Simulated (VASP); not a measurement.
OSZICAR of a VASP run on Ni (fcc):

OSZICAR:
```
       N       E                     dE             d eps       ncg     rms          rms(c)
DAV:   1     0.178550869073E+02    0.17855E+02   -0.48451E+03  7236   0.146E+03
DAV:   2    -0.111285604020E+02   -0.28984E+02   -0.27758E+02  7096   0.169E+02
DAV:   3    -0.115829357334E+02   -0.45438E+00   -0.45374E+00  8069   0.288E+01
DAV:   4    -0.115869305470E+02   -0.39948E-02   -0.39944E-02  7866   0.236E+00
DAV:   5    -0.115870335326E+02   -0.10299E-03   -0.10298E-03  8004   0.326E-01    0.148E+01
DAV:   6    -0.952135934591E+01    0.20657E+01   -0.50382E+01  7378   0.125E+02    0.116E+01
DAV:   7    -0.774068511396E+01    0.17807E+01   -0.13450E+01  7402   0.591E+01    0.230E+00
DAV:   8    -0.778149486894E+01   -0.40810E-01   -0.10266E-01  7495   0.597E+00    0.174E+00
DAV:   9    -0.776313560991E+01    0.18359E-01   -0.49731E-02  8057   0.372E+00    0.828E-01
DAV:  10    -0.776587219907E+01   -0.27366E-02   -0.13940E-01  7710   0.632E+00    0.531E-01
DAV:  11    -0.776175341108E+01    0.41188E-02   -0.14046E-02  7413   0.215E+00    0.180E-01
DAV:  12    -0.776129984133E+01    0.45357E-03   -0.40786E-03  7482   0.113E+00    0.637E-02
DAV:  13    -0.776121845085E+01    0.81390E-04   -0.28452E-04  7480   0.312E-01    0.283E-02
DAV:  14    -0.776114296625E+01    0.75485E-04   -0.56536E-05  7441   0.141E-01    0.124E-02
DAV:  15    -0.776112634975E+01    0.16617E-04   -0.17056E-06  8660   0.236E-02    0.856E-03
DAV:  16    -0.776110749240E+01    0.18857E-04   -0.94868E-07  7110   0.197E-02    0.319E-03
DAV:  17    -0.776110594839E+01    0.15440E-05   -0.31085E-07  4033   0.920E-03    0.158E-04
DAV:  18    -0.776110628538E+01   -0.33699E-06   -0.11732E-08  3725   0.193E-03    0.289E-04
DAV:  19    -0.776110666520E+01   -0.37982E-06   -0.16789E-09  3685   0.723E-04    0.132E-04
DAV:  20    -0.776110670900E+01   -0.43796E-07   -0.11562E-09  3650   0.607E-04
   1 F= -.77611067E+01 E0= -.77611962E+01  d E =0.268535E-03  mag=     0.7274
```

Question: Which electronic solver shows in the log?

Answer: It is blocked Davidson (ALGO = Normal, or the opening steps of other solvers). The INCAR had ALGO = Normal.

Question: How was spin treated?

Answer: Collinear spin (ISPIN = 2): the summary line carries one mag value, 0.73 μB in the cell.

Question: Can the final energy be trusted as converged?

Answer: The calculation finished and met its thresholds. It stopped with EDIFF = 1E-7, NELM = 100 (MS2 meta-GGA, plane waves, VASP's PBE PAW potentials (set 64)).

The compound is Ni in the fcc structure. This cell is one point of a volume scan, at 0.94 of the reference volume.
